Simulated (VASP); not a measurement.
These are PBEsol GGA, VASP's PBE PAW potentials (set 64) (plane waves; VASP) values and carry that method's errors.

VASP input:

File POSCAR:
```
CdTe
1
    4.4904109600     0.0000000000     0.0000000000
    0.0000000000     4.4904109600     0.0000000000
    0.0000000000     0.0000000000     6.5836800000
Cd Te
2 2
Direct
  0.0000000000   0.0000000000   0.0000000000
  0.5000000000   0.5000000000   0.5000000000
  0.5000000000   0.0000000000   0.2500000000
  0.0000000000   0.5000000000   0.7500000000
```

### INCAR
```
# general
SYSTEM              = CdTe
PREC                = Accurate
ENCUT               = 500   # plane-wave cut-off (eV)
LREAL               = .FALSE.   # projection in real space or not
LASPH               = .TRUE.

# electronic loop
EDIFF               = 1E-6   # SCF stop (eV)
NELM                = 100   # most electronic steps
ALGO                = Normal   # blocked Davidson
LMAXMIX             = 4   # l cut-off of mixed one-centre charges

# smearing
ISMEAR              = 0   # Gaussian
SIGMA               = 0.05   # width (eV)

# functional
GGA                 = PS   # PBEsol

# ions
IBRION              = 2   # conjugate gradients
NSW                 = 30
ISIF                = 3
EDIFFG              = -0.01   # ionic stop

# output
LWAVE               = .FALSE.
LCHARG              = .FALSE.

# other
LATTICE_CONSTRAINTS = .FALSE. .FALSE. .TRUE.
```

**KPOINTS**
```
Automatic mesh
0
Gamma
5 5 4
0 0 0
```

POTCAR, in this order: Cd Te (PBE.64 set). Program: vasp_std.

What VASP printed:

File OSZICAR:
```
       N       E                     dE             d eps       ncg     rms          rms(c)
DAV:   1     0.224755648275E+03    0.22476E+03   -0.16161E+04   792   0.138E+03
DAV:   2     0.258756212220E-01   -0.22473E+03   -0.22003E+03   882   0.327E+02
DAV:   3    -0.113092346005E+02   -0.11335E+02   -0.11309E+02   936   0.747E+01
DAV:   4    -0.114529075633E+02   -0.14367E+00   -0.14363E+00  1008   0.739E+00
DAV:   5    -0.114543158476E+02   -0.14083E-02   -0.14082E-02   968   0.762E-01    0.842E+00
DAV:   6    -0.109729442274E+02    0.48137E+00   -0.12330E+00   870   0.124E+01    0.672E+00
DAV:   7    -0.109414444203E+02    0.31500E-01   -0.38906E-01   840   0.355E+00    0.256E+00
DAV:   8    -0.109387233910E+02    0.27210E-02   -0.34562E-02   894   0.217E+00    0.829E-01
DAV:   9    -0.109387383476E+02   -0.14957E-04   -0.32724E-03   864   0.637E-01    0.249E-01
DAV:  10    -0.109386568745E+02    0.81473E-04   -0.61193E-04   876   0.239E-01    0.785E-02
DAV:  11    -0.109386932514E+02   -0.36377E-04   -0.26952E-04   846   0.144E-01    0.349E-02
DAV:  12    -0.109386882050E+02    0.50464E-05   -0.34108E-05   912   0.621E-02    0.215E-02
DAV:  13    -0.109386902522E+02   -0.20471E-05   -0.14469E-05   840   0.217E-02    0.312E-02
DAV:  14    -0.109386902306E+02    0.21555E-07   -0.25279E-06   732   0.121E-02
   1 F= -.10938690E+02 E0= -.10938690E+02  d E =-.109387E+02
       N       E                     dE             d eps       ncg     rms          rms(c)
DAV:   1    -0.109823572810E+02   -0.43667E-01   -0.12475E+00   846   0.106E+01    0.147E+00
DAV:   2    -0.109499514335E+02    0.32406E-01   -0.90372E-02   864   0.393E+00    0.550E-01
DAV:   3    -0.109454593212E+02    0.44921E-02   -0.83217E-03   864   0.782E-01    0.427E-01
DAV:   4    -0.109441263298E+02    0.13330E-02   -0.16516E-03   816   0.335E-01    0.688E-02
DAV:   5    -0.109440598752E+02    0.66455E-04   -0.27237E-04   912   0.183E-01    0.517E-02
DAV:   6    -0.109440616642E+02   -0.17890E-05   -0.40793E-05   828   0.596E-02    0.210E-02
DAV:   7    -0.109440591892E+02    0.24750E-05   -0.14601E-05   882   0.454E-02    0.379E-03
DAV:   8    -0.109440594117E+02   -0.22250E-06   -0.11504E-06   444   0.111E-02
   2 F= -.10944059E+02 E0= -.10944059E+02  d E =-.536918E-02
       N       E                     dE             d eps       ncg     rms          rms(c)
DAV:   1    -0.109637508037E+02   -0.19692E-01   -0.61202E-01   846   0.738E+00    0.102E+00
DAV:   2    -0.109478563651E+02    0.15894E-01   -0.44343E-02   846   0.274E+00    0.381E-01
DAV:   3    -0.109456447269E+02    0.22116E-02   -0.41016E-03   846   0.549E-01    0.295E-01
DAV:   4    -0.109449946511E+02    0.65008E-03   -0.80612E-04   842   0.234E-01    0.475E-02
DAV:   5    -0.109449615583E+02    0.33093E-04   -0.13272E-04   906   0.128E-01    0.359E-02
DAV:   6    -0.109449621941E+02   -0.63586E-06   -0.20555E-05   834   0.423E-02    0.143E-02
DAV:   7    -0.109449610206E+02    0.11735E-05   -0.70563E-06   816   0.315E-02    0.264E-03
DAV:   8    -0.109449611387E+02   -0.11812E-06   -0.54227E-07   438   0.768E-03
   3 F= -.10944961E+02 E0= -.10944961E+02  d E =-.627091E-02
```

OUTCAR:
```
------------------------ aborting loop because EDIFF is reached ----------------------------------------
  FORCE on cell =-STRESS in cart. coord.  units (eV):
  Direction    XX          YY          ZZ          XY          YZ          ZX
  --------------------------------------------------------------------------------------
  Total        0.8728911      0.8728911     -0.0376441      0.0000000      0.0000000      0.0000000
  in kB       10.3636704     10.3636704     -0.4469416      0.0000000      0.0000000      0.0000000
  external PRESSURE =       6.7601331 kB  Pullay stress =       0.0000000 kB
  volume of cell :      134.95
      direct lattice vectors                 reciprocal lattice vectors
     4.490410960  0.000000000  0.000000000     0.222696766  0.000000000  0.000000000
     0.000000000  4.490410960  0.000000000     0.000000000  0.222696766  0.000000000
     0.000000000  0.000000000  6.692446100     0.000000000  0.000000000  0.149422197
  FREE ENERGIE OF THE ION-ELECTRON SYSTEM (eV)
  ---------------------------------------------------
  free  energy   TOTEN  =       -10.9449611387 eV

  energy  without entropy=      -10.9449611387  energy(sigma->0) =      -10.94496114

 reached required accuracy - stopping structural energy minimisation
```
(Selected blocks of OUTCAR.)

CONTCAR:
```
CdTe
   1.00000000000000
     4.4904109600000002    0.0000000000000000    0.0000000000000000
     0.0000000000000000    4.4904109600000002    0.0000000000000000
     0.0000000000000000    0.0000000000000000    6.6924461001142976
  Cd              Te
     2     2
Direct
     0.0000000000000000    0.0000000000000000    0.0000000000000000
     0.5000000000000000    0.5000000000000000    0.5000000000000000
     0.5000000000000000    0.0000000000000000    0.2500000000000000
     0.0000000000000000    0.5000000000000000    0.7500000000000000
```

OUTCAR:
```
 val. band max:        2.3548878975   @ k =   0.0000   0.0000   0.0000

 cond. band min:       2.9666570790   @ k =   0.0000   0.0000   0.0000


 Fermi energy:         2.6042651965

 k-point     1 :       0.0000    0.0000    0.0000
  band No.  band energies     occupation
      1      -8.9642      2.00000
      2      -8.4381      2.00000
      3      -6.0048      2.00000
      4      -5.9914      2.00000
      5      -5.9914      2.00000
      6      -5.8276      2.00000
      7      -5.8261      2.00000
      8      -5.8261      2.00000
      9      -5.7318      2.00000
     10      -5.7213      2.00000
     11      -5.6965      2.00000
     12      -5.2951      2.00000
     13      -2.2674      2.00000
     14       0.5383      2.00000
     15       0.5383      2.00000
     16       2.1588      2.00000
     17       2.3549      2.00000
     18       2.3549      2.00000
     19       2.9667      0.00000
     20       4.9060      0.00000
     21       5.1533      0.00000
     22       6.8406      0.00000

 k-point     2 :       0.2000    0.0000    0.0000
  band No.  band energies     occupation
      1      -8.8608      2.00000
      2      -8.4388      2.00000
      3      -5.9788      2.00000
      4      -5.9753      2.00000
      5      -5.9202      2.00000
      6      -5.8726      2.00000
      7      -5.8419      2.00000
      8      -5.7806      2.00000
      9      -5.7283      2.00000
     10      -5.7237      2.00000
     11      -5.7092      2.00000
     12      -5.2313      2.00000
     13      -2.1544      2.00000
     14      -0.1541      2.00000
     15       0.6591      2.00000
     16       0.7531      2.00000
     17       1.6486      2.00000
     18       2.2572      2.00000
     19       4.2515      0.00000
     20       5.2086      0.00000
     21       6.4670      0.00000
     22       6.5081      0.00000

 k-point     3 :       0.4000    0.0000    0.0000
  band No.  band energies     occupation
      1      -8.6429      2.00000
...
```

Unless said otherwise, spin-orbit coupling is left out, though it shifts the bands of the heavy elements here.

The compound is CdTe in the zinc blende structure. This cell is a film held at an in-plane strain of -2 % and -2 %. Symmetry was kept, so distortions that lower it aren't found.
